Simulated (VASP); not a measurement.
# Band-edge properties of BaH2, part 10 of 11

Wanted: where the band edges of BaH2 lie, how heavy the carriers are and how strain moves the gap. The cell is generated by rule, not measured, and may not be a known phase.

VASP 6.6.1, plane waves and PAW; the level of theory is named at each step.

So far, least gap on mesh and path (eV): step 3 (bands on a dense mesh) 1.41; step 10 (k-mesh 8×8×6, points per path segment 16, strain hydrostatic …) 1.35; step 16 (k-mesh 8×8×6, points per path segment 16, strain along x 0.5 %) 1.43; step 18 (k-mesh 8×8×6, points per path segment 16, strain along y -0.5 %) 1.38; step 20 (k-mesh 8×8×6, points per path segment 16, strain along y 0.5 %) 1.43.

### Step 22. Bands of the strained cell

Level of this step: PBEsol; plane waves and PAW (Ba_sv, H); invented cell (VASP).

Input file INCAR:

```
SYSTEM = BaH2
PREC = Accurate
ENCUT = 400
EDIFF = 1E-06
NELM = 100
ISMEAR = 0
SIGMA = 0.02
LREAL = .FALSE.
ALGO = Normal
GGA = PS
NBANDS = 19
LORBIT = 11
LWAVE = .FALSE.
LCHARG = .FALSE.
KPAR = 4
ISIF = 2
```

Input file POSCAR:

```
BaH2
1.0
    3.8890879980      0.0000000000      0.0000000000
   -1.9445439990      3.3680490030      0.0000000000
    0.0000000000      0.0000000000      6.0450528500
Ba H
1 2
Direct
    0.0000000000      0.0000000000      0.0000000000
    0.3333333330      0.6666666670      0.1944689608
    0.6666666670      0.3333333330      0.8055310392
```

Input file KPOINTS:

```
Automatic mesh
0
Gamma
8 8 6
0 0 0
```

Input file KPOINTS_OPT:

```
Line mode
16
Line-mode
Reciprocal
  0.00000000   0.00000000   0.00000000 GAMMA
  0.50000000   0.00000000   0.00000000 M

  0.50000000   0.00000000   0.00000000 M
  0.33333333   0.33333333   0.00000000 K

  0.33333333   0.33333333   0.00000000 K
  0.00000000   0.00000000   0.00000000 GAMMA

  0.00000000   0.00000000   0.00000000 GAMMA
  0.00000000   0.00000000   0.50000000 A

  0.00000000   0.00000000   0.50000000 A
  0.50000000   0.00000000   0.50000000 L

  0.50000000   0.00000000   0.50000000 L
  0.33333333   0.33333333   0.50000000 H

  0.33333333   0.33333333   0.50000000 H
  0.00000000   0.00000000   0.50000000 A

  0.50000000   0.00000000   0.50000000 L
  0.50000000   0.00000000   0.00000000 M

  0.33333333   0.33333333   0.00000000 K
  0.33333333   0.33333333   0.50000000 H
```

The projector-augmented-wave data sets are Ba_sv and H (PBE family, release 64).

Launch:

```console
mpirun -np 4 vasp_std
```

The log of the run:

```text
[... set-up lines as in an earlier step ...]
 entering main loop
       N       E                     dE             d eps       ncg     rms          rms(c)
DAV:   1     0.457813780882E+02    0.45781E+02   -0.40052E+03  1900   0.418E+02
DAV:   2    -0.775384844109E+01   -0.53535E+02   -0.50421E+02  2551   0.103E+02
DAV:   3    -0.103838672273E+02   -0.26300E+01   -0.26145E+01  2430   0.212E+01
DAV:   4    -0.104321199320E+02   -0.48253E-01   -0.48221E-01  2550   0.266E+00
[...]
DAV:  11    -0.911608262353E+01   -0.42456E-03   -0.39306E-04  2279   0.670E-02    0.360E-02
DAV:  12    -0.911609223958E+01   -0.96160E-05   -0.14150E-04  2128   0.404E-02    0.299E-03
DAV:  13    -0.911609298649E+01   -0.74691E-06   -0.39808E-06  2264   0.771E-03
   1 F= -.91160930E+01 E0= -.91160930E+01  d E =-.519211E-23
 Start KPOINTS_OPT (optional k-point list driver)
k-point batch [1-50\144]
       N       E                     dE             ncg
DAV:   1    -0.442481841140E+04   -0.15507E+05     1900
DAV:   2    -0.701162666235E+04   -0.25868E+04     2630
DAV:   3    -0.713499090702E+04   -0.12336E+03     2462
DAV:   4    -0.713767067686E+04   -0.26798E+01     2371
DAV:   5    -0.713774059905E+04   -0.69922E-01     2300
DAV:   6    -0.713774251426E+04   -0.19152E-02     2339
DAV:   7    -0.713774256398E+04   -0.49720E-04     2089
DAV:   8    -0.713774256523E+04   -0.12534E-05     1459
DAV:   9    -0.713774256533E+04   -0.96506E-07     1259
[...]
k-point batch [101-144\144]
       N       E                     dE             ncg
DAV:   1    -0.162207498943E+04   -0.17918E+05     1680
DAV:   2    -0.391188382173E+04   -0.22898E+04     2250
DAV:   3    -0.402731210882E+04   -0.11543E+03     2236
DAV:   4    -0.402959696574E+04   -0.22849E+01     2073
DAV:   5    -0.402965819202E+04   -0.61226E-01     2016
DAV:   6    -0.402965993688E+04   -0.17449E-02     2077
DAV:   7    -0.402965998272E+04   -0.45845E-04     1737
DAV:   8    -0.402965998374E+04   -0.10186E-05     1359
DAV:   9    -0.402965998382E+04   -0.78404E-07     1093
```

The job ended after 52 s (4 MPI ranks of AMD EPYC 7R43, shared host; peak memory 0.8 GiB; 3.4 min of CPU time).

From OUTCAR (step 22):

```text
  Total        3.0641853      3.0641853     -0.2448605      0.0000000      0.0000000     -0.0000000
  in kB       62.0010912     62.0010912     -4.9545366      0.0000000      0.0000000     -0.0000000
  external PRESSURE =      39.6825486 kB  Pullay stress =       0.0000000 kB

 POSITION                                       TOTAL-FORCE (eV/Angst)
 -----------------------------------------------------------------------------------
      0.00000      0.00000      0.00000         0.000000      0.000000      0.000000
     -0.00000      2.24537      1.17558        -0.000000      0.000000     -0.001660
      1.94454      1.12268      4.86948         0.000000     -0.000000      0.001660
 -----------------------------------------------------------------------------------
    total drift:                                0.000000      0.000000     -0.000000

  FREE ENERGIE OF THE ION-ELECTRON SYSTEM (eV)
  ---------------------------------------------------
  free  energy   TOTEN  =        -9.1160929865 eV

  energy  without entropy=       -9.1160929865  energy(sigma->0) =       -9.11609299

[... 2 parts as in an earlier step ...]

[... 1 further part left out ...]
[key lines of the parts left out:]
E-fermi :  -0.7543
```

Electronic bands along the path, in eV, zero at the valence-band top; v1 is the highest filled band, c1 the lowest empty one:

```csv
point,v2,v1,c1,c2,c3,c4
Γ,-3.04,-0.22,1.83,3.70,3.70,6.41
0.47 of the way,-2.10,-1.06,2.49,3.08,4.98,5.85
M,-2.37,-0.13,1.62,3.71,5.25,6.05
0.47 of the way,-2.01,-0.47,2.06,3.88,4.25,6.67
K,-1.22,-1.22,3.16,3.16,4.14,6.55
0.53 of the way,-1.76,-1.31,2.82,2.85,4.77,5.46
Γ,-3.04,-0.22,1.83,3.70,3.70,6.41
0.47 of the way,-2.94,-0.47,2.32,3.71,3.71,5.86
A,-2.81,-0.74,3.23,3.71,3.71,4.49
0.53 of the way,-1.93,-1.12,2.30,4.19,4.90,5.30
L,-2.43,0.00,1.40,4.95,5.10,5.30
0.53 of the way,-1.98,-0.51,1.99,3.99,5.11,6.25
H,-1.26,-1.26,3.02,3.02,5.28,6.80
0.53 of the way,-1.52,-1.52,2.45,3.98,4.73,5.35
A,-2.81,-0.74,3.23,3.71,3.71,4.49
jump to L,-2.43,0.00,1.40,4.95,5.10,5.30
0.53 of the way,-2.40,-0.08,1.53,4.04,5.18,6.04
M,-2.37,-0.13,1.62,3.71,5.25,6.05
jump to K,-1.22,-1.22,3.16,3.16,4.14,6.55
0.53 of the way,-1.25,-1.25,3.08,3.08,4.60,7.15
H,-1.26,-1.26,3.02,3.02,5.28,6.80
```

Of the projections kept (Ba, H), the largest for each band there; the rest of the weight can lie on other orbitals:

| point | v2 | v1 | c1 | c2 | c3 | c4 |
| --- | --- | --- | --- | --- | --- | --- |
| Γ | H 0.62 | H 0.80 | Ba 0.98 | Ba 0.99 | Ba 0.99 | Ba 1.00 |
| M | H 0.57 | H 0.72 | Ba 0.97 | Ba 0.99 | Ba 0.99 | H 0.53 |
| K | H 0.61 | H 0.61 | Ba 0.99 | Ba 0.99 | Ba 0.99 | Ba 0.94 |
| Γ | H 0.62 | H 0.80 | Ba 0.98 | Ba 0.99 | Ba 0.99 | Ba 1.00 |
| A | H 0.61 | H 0.75 | Ba 0.96 | Ba 0.99 | Ba 0.99 | H 0.98 |
| L | H 0.58 | H 0.73 | Ba 0.98 | Ba 0.99 | Ba 0.98 | Ba 0.95 |

The electronic bands as a text plot (rows in eV, shown from -3.0 to 7.4 only):

```
    7.2 |+    ++  ++   + ++   +        +        +    +        ++
    6.7 |     +   + +++    +   +      + +     +++++          ++ +
    6.3 |+++  ++ + ++ +++   ++++++++++       +        ++
    5.9 |  +++  +        +      +    +++    +    +++  +  ++++
    5.4 |    ++++         ++         + ++ ++  ++   ++++ +   +
    5.0 |   +    +               +  + ++++++++  ++  +   ++++   ++
    4.6 |  +      +      +++      ++ + ++  +      ++ + + +    +
    4.1 | +        ++++++   +       + +     +      +  +   +  +
    3.7 |++    ++++ +  +    ++++++++ +       +   ++ ++ +   ++
    3.3 |  ++++      ++ ++ +      +++         +++     ++     ++
    2.8 |           + +++++      +   +        +++    +         ++
    2.4 |  +++     +       +    +     +          ++++
    2.0 |++   ++  +         ++++       ++    +
    1.5 |       ++                       ++++           +++++
    1.1 |
    0.7 |
    0.2 |
   -0.2 |*      ***          ***         ****           *****
   -0.6 | **  **   *        *   ****    *    *         *
   -1.1 |   **      *****  *        ****      ****** **      ****
   -1.5 |           * *****                   **** **
   -2.0 |   **     *      *           **    **    * **
   -2.4 |  *  *****        *        **  ****          * *****
   -2.8 |**                 ********                   *
         Γ      M    K        Γ   A       L    H       A|L M|K  H
```

On this path the gap is direct, 1.40 eV, with the valence top at L and the conduction bottom at L.

### Step 23. Strained cell, atoms relaxed

Edit INCAR of step 22 so:

```diff
@@ -10,3 +10,3 @@
 GGA = PS
-NBANDS = 19
+NBANDS = 12
 LORBIT = 11
@@ -15,2 +15,5 @@
 KPAR = 4
+IBRION = 2
+NSW = 30
 ISIF = 2
+EDIFFG = -0.003
```

Input file POSCAR:

```
BaH2
1.0
    3.8890879980      0.0000000000      0.0000000000
   -1.9445439990      3.3680490030      0.0000000000
    0.0000000000      0.0000000000      6.1058071500
Ba H
1 2
Direct
    0.0000000000      0.0000000000      0.0000000000
    0.3333333330      0.6666666670      0.1933749905
    0.6666666670      0.3333333330      0.8066250095
```

KPOINTS is that of step 22.

Launch:

```console
mpirun -np 4 vasp_std
```

The log of the run:

```text
[... set-up lines as in an earlier step ...]
 entering main loop
       N       E                     dE             d eps       ncg     rms          rms(c)
DAV:   1     0.527568399908E+02    0.52757E+02   -0.41882E+03  1200   0.657E+02
DAV:   2    -0.683197034842E+01   -0.59589E+02   -0.56703E+02  1508   0.139E+02
DAV:   3    -0.103183841462E+02   -0.34864E+01   -0.34705E+01  1632   0.364E+01
DAV:   4    -0.104263835202E+02   -0.10800E+00   -0.10796E+00  1608   0.583E+00
[...]
DAV:  12    -0.911465266112E+01   -0.30760E-04   -0.16296E-04  1472   0.553E-02    0.365E-03
DAV:  13    -0.911465874002E+01   -0.60789E-05   -0.14849E-05  1384   0.176E-02    0.620E-03
DAV:  14    -0.911465925689E+01   -0.51687E-06   -0.12931E-06  1576   0.664E-03
   1 F= -.91146593E+01 E0= -.91146593E+01  d E =-.911466E+01
[...]
2 F= -.91146779E+01 E0= -.91146779E+01  d E =-.186519E-04
[...]
3 F= -.91147196E+01 E0= -.91147196E+01  d E =-.603686E-04
[...]
4 F= -.91147461E+01 E0= -.91147461E+01  d E =-.867941E-04
[...]
reached required accuracy - stopping structural energy minimisation
```

Elapsed: 26 s, on 4 MPI ranks; peak memory 0.63 GiB; 98 s of CPU time.

From OUTCAR (step 23):

```text
  Total        3.0746063      3.0746063     -0.2274153      0.0000000     -0.0000000      0.0000000
  in kB       61.5929265     61.5929265     -4.5557622      0.0000000     -0.0000000      0.0000000
  external PRESSURE =      39.5433636 kB  Pullay stress =       0.0000000 kB

 POSITION                                       TOTAL-FORCE (eV/Angst)
 -----------------------------------------------------------------------------------
      0.00000      0.00000      6.10581        -0.000000      0.000000      0.000000
     -0.00000      2.24537      1.17388         0.000000      0.000000      0.001390
      1.94454      1.12268      4.93193         0.000000     -0.000000     -0.001390
 -----------------------------------------------------------------------------------
    total drift:                                0.000000      0.000000     -0.000000

  FREE ENERGIE OF THE ION-ELECTRON SYSTEM (eV)
  ---------------------------------------------------
  free  energy   TOTEN  =        -9.1147460509 eV

  energy  without entropy=       -9.1147460509  energy(sigma->0) =       -9.11474605

[... 2 parts as in an earlier step ...]

[... 2 further parts left out ...]
[key lines of the parts left out:]
E-fermi :  -0.7564
```

### Step 24. Bands of the strained cell

Edit INCAR of step 23 so:

```diff
@@ -10,3 +10,3 @@
 GGA = PS
-NBANDS = 12
+NBANDS = 19
 LORBIT = 11
@@ -15,5 +15,2 @@
 KPAR = 4
-IBRION = 2
-NSW = 30
 ISIF = 2
-EDIFFG = -0.003
```

Input file POSCAR:

```
BaH2
1.0
    3.8890879980      0.0000000000      0.0000000000
   -1.9445439990      3.3680490030      0.0000000000
    0.0000000000      0.0000000000      6.1058071500
Ba H
1 2
Direct
    0.0000000000      0.0000000000      0.0000000000
    0.3333333330      0.6666666670      0.1922561957
    0.6666666670      0.3333333330      0.8077438043
```

KPOINTS is that of step 23.

KPOINTS_OPT is that of step 22.

Launch:

```console
mpirun -np 4 vasp_std
```

The log of the run:

```text
[... set-up lines as in an earlier step ...]
 entering main loop
       N       E                     dE             d eps       ncg     rms          rms(c)
DAV:   1     0.454155625610E+02    0.45416E+02   -0.40274E+03  1900   0.420E+02
DAV:   2    -0.784937881008E+01   -0.53265E+02   -0.50297E+02  2601   0.105E+02
DAV:   3    -0.103828725399E+02   -0.25335E+01   -0.25183E+01  2418   0.209E+01
DAV:   4    -0.104410920615E+02   -0.58220E-01   -0.58185E-01  2511   0.282E+00
[...]
DAV:  11    -0.911473101819E+01   -0.47093E-03   -0.42264E-04  2254   0.695E-02    0.374E-02
DAV:  12    -0.911474443226E+01   -0.13414E-04   -0.15663E-04  2122   0.424E-02    0.314E-03
DAV:  13    -0.911474518019E+01   -0.74793E-06   -0.44242E-06  2260   0.810E-03
   1 F= -.91147452E+01 E0= -.91147452E+01  d E =-.209702E-52
 Start KPOINTS_OPT (optional k-point list driver)
k-point batch [1-50\144]
       N       E                     dE             ncg
DAV:   1    -0.432412939230E+04   -0.16235E+05     1900
DAV:   2    -0.702184329786E+04   -0.26977E+04     2655
DAV:   3    -0.715592232413E+04   -0.13408E+03     2426
DAV:   4    -0.715868625858E+04   -0.27639E+01     2482
DAV:   5    -0.715874549675E+04   -0.59238E-01     2257
DAV:   6    -0.715874708098E+04   -0.15842E-02     2424
DAV:   7    -0.715874712155E+04   -0.40573E-04     2013
DAV:   8    -0.715874712246E+04   -0.91252E-06     1490
[...]
k-point batch [101-144\144]
       N       E                     dE             ncg
DAV:   1    -0.168997531948E+04   -0.17678E+05     1672
DAV:   2    -0.395498924663E+04   -0.22650E+04     2302
DAV:   3    -0.406481556215E+04   -0.10983E+03     2142
DAV:   4    -0.406676647118E+04   -0.19509E+01     2204
DAV:   5    -0.406680314042E+04   -0.36669E-01     1987
DAV:   6    -0.406680421794E+04   -0.10775E-02     2162
DAV:   7    -0.406680424992E+04   -0.31979E-04     1675
DAV:   8    -0.406680425084E+04   -0.91593E-06     1393
```

It took 37 s on 4 MPI ranks; peak memory 0.79 GiB; 2.4 min of CPU time.

From OUTCAR (step 24):

```text
  Total        3.0751953      3.0751953     -0.2252695      0.0000000     -0.0000000      0.0000000
  in kB       61.6047260     61.6047259     -4.5127752      0.0000000     -0.0000000      0.0000000
  external PRESSURE =      39.5655589 kB  Pullay stress =       0.0000000 kB

 POSITION                                       TOTAL-FORCE (eV/Angst)
 -----------------------------------------------------------------------------------
      0.00000      0.00000      0.00000        -0.000000      0.000000      0.000000
     -0.00000      2.24537      1.17388        -0.000000      0.000000      0.001124
      1.94454      1.12268      4.93193         0.000000     -0.000000     -0.001124
 -----------------------------------------------------------------------------------
    total drift:                               -0.000000     -0.000000      0.000000

  FREE ENERGIE OF THE ION-ELECTRON SYSTEM (eV)
  ---------------------------------------------------
  free  energy   TOTEN  =        -9.1147451802 eV

  energy  without entropy=       -9.1147451802  energy(sigma->0) =       -9.11474518

[... 2 parts as in an earlier step ...]

[... 1 further part left out ...]
[key lines of the parts left out:]
E-fermi :  -0.7144
```

The electronic bands at the labelled points (eV, zero at the valence-band top; v1 is the highest filled band, c1 the lowest empty one):

| point | v2 | v1 | c1 | c2 | c3 | c4 |
| --- | --- | --- | --- | --- | --- | --- |
| Γ | -3.03 | -0.23 | 1.85 | 3.70 | 3.70 | 6.41 |
| 0.47 of the way | -2.09 | -1.07 | 2.50 | 3.08 | 4.99 | 5.85 |
| M | -2.37 | -0.12 | 1.62 | 3.74 | 5.25 | 6.04 |
| 0.47 of the way | -2.02 | -0.46 | 2.06 | 3.91 | 4.25 | 6.67 |
| K | -1.22 | -1.22 | 3.16 | 3.16 | 4.17 | 6.56 |
| 0.53 of the way | -1.75 | -1.31 | 2.84 | 2.85 | 4.77 | 5.46 |
| Γ | -3.03 | -0.23 | 1.85 | 3.70 | 3.70 | 6.41 |
| 0.53 of the way | -2.92 | -0.52 | 2.44 | 3.71 | 3.71 | 5.57 |
| A | -2.82 | -0.72 | 3.20 | 3.72 | 3.72 | 4.46 |
| 0.47 of the way | -1.93 | -1.22 | 2.46 | 3.96 | 4.99 | 5.00 |
| L | -2.43 | 0.00 | 1.41 | 4.92 | 5.11 | 5.32 |
| 0.53 of the way | -1.98 | -0.51 | 2.00 | 4.00 | 5.08 | 6.26 |
| H | -1.26 | -1.26 | 3.02 | 3.02 | 5.25 | 6.82 |
| 0.47 of the way | -1.62 | -1.29 | 2.39 | 4.06 | 4.49 | 5.44 |
| A | -2.82 | -0.72 | 3.20 | 3.72 | 3.72 | 4.46 |
| jump to L | -2.43 | 0.00 | 1.41 | 4.92 | 5.11 | 5.32 |
| 0.47 of the way | -2.40 | -0.06 | 1.51 | 4.16 | 5.17 | 5.98 |
| M | -2.37 | -0.12 | 1.62 | 3.74 | 5.25 | 6.04 |
| jump to K | -1.22 | -1.22 | 3.16 | 3.16 | 4.17 | 6.56 |
| 0.47 of the way | -1.24 | -1.24 | 3.10 | 3.10 | 4.51 | 7.02 |
| H | -1.26 | -1.26 | 3.02 | 3.02 | 5.25 | 6.82 |

Of the projections kept (Ba, H), the largest for each band there; the rest of the weight can lie on other orbitals:

```
point      v2      v1       c1       c2       c3       c4
    Γ  H 0.62  H 0.80  Ba 0.98  Ba 0.99  Ba 0.99  Ba 1.00
    M  H 0.58  H 0.72  Ba 0.97  Ba 0.99  Ba 0.99   H 0.52
    K  H 0.61  H 0.61  Ba 0.99  Ba 0.99  Ba 0.99  Ba 0.94
    Γ  H 0.62  H 0.80  Ba 0.98  Ba 0.99  Ba 0.99  Ba 1.00
    A  H 0.61  H 0.75  Ba 0.96  Ba 0.99  Ba 0.99   H 0.98
    L  H 0.58  H 0.73  Ba 0.98  Ba 0.99  Ba 0.98  Ba 0.95
```

The electronic bands as a text plot (rows in eV, shown from -3.0 to 7.4 only):

```
    7.2 |+     +  ++   + ++   +        ++       +   +         ++
    6.8 |         + +++    +   +      + +     +++++  +       ++ +
    6.3 |+++  ++ + ++ +++   ++++++++++       +        ++
    5.9 |  ++++ +        +      +    +++    +    +++  +  ++++
    5.5 |    ++++         ++           ++ ++   +   +++  +   +
    5.0 |   +    +               +  +++++++++++ ++  + + ++++   ++
    4.6 |  +      +      +++      ++ + ++  +      ++ + + +    +
    4.1 | +        ++++++   +       + +     +      +  +   +  +
    3.7 |++    ++++ +        +++++++ +       +   ++ ++ +   ++
    3.3 |  ++++      +++++ ++     +++         + +     ++     ++
    2.8 |           + ++ ++      +   +        +++    +         ++
    2.4 |  ++++    +    +  +    +     +          ++++
    2.0 |++    +  +         ++++       ++    +
    1.5 |       ++                       ++++           +++++
    1.1 |
    0.7 |
    0.2 |
   -0.2 |*      ***          ***         ****           *****
   -0.6 | **  **   *        *   ****    *    *         *
   -1.1 |   **      *****  *        ****      *****  **      ****
   -1.5 |           * *****                   * ** **
   -1.9 |   ***    *      *           **     *    * **
   -2.4 |  *   ****        *        **  *****         * *****
   -2.8 |**                 ********                   *
         Γ      M    K        Γ   A       L    H       A|L M|K  H
```

The path shows a direct gap of 1.41 eV (valence top at L, conduction bottom at L).

### Step 25. Deformation of the gap

This step: gap under strain, PBEsol; plane waves and PAW; invented cell (VASP 6.6.1).

The slopes are differences of the gaps above.

No new run; the numbers come from the runs before.

Linear strain along the axis, or along all three; slopes differ where strain splits an edge or moves it to another point. Gap under strain:

| strain | gap at -0.5 % (eV) | gap unstrained (eV) | gap at +0.5 % (eV) | slope under compression (eV per unit strain) | slope under tension (eV per unit strain) |
| --- | --- | --- | --- | --- | --- |
| hydrostatic | 1.348 | 1.406 | 1.463 | 11.7 | 11.42 |
| along x | 1.376 | 1.406 | 1.427 | 6.06 | 4.14 |
| along y | 1.375 | 1.406 | 1.428 | 6.18 | 4.3 |
| along z | 1.401 | 1.406 | 1.411 | 1.1 | 1.02 |

[end of part 10 of 11]

[Lines on the potential files, build, host, timing and source positions are cut from VASP's logs without a mark.]

[Logs are printed without paths, hosts, clocks, repeated set-up lines and the standing remarks that a program may print on its own settings, such as how far it seeks lower states.]

[Hosts, paths, dates, database ids (printed as entryN), source tags and the programs' standing remarks are cut or masked in the printed files.]

[In band tables of VASP the shares of atoms and orbitals are scaled to a sum of 1 inside the atoms' spheres.]
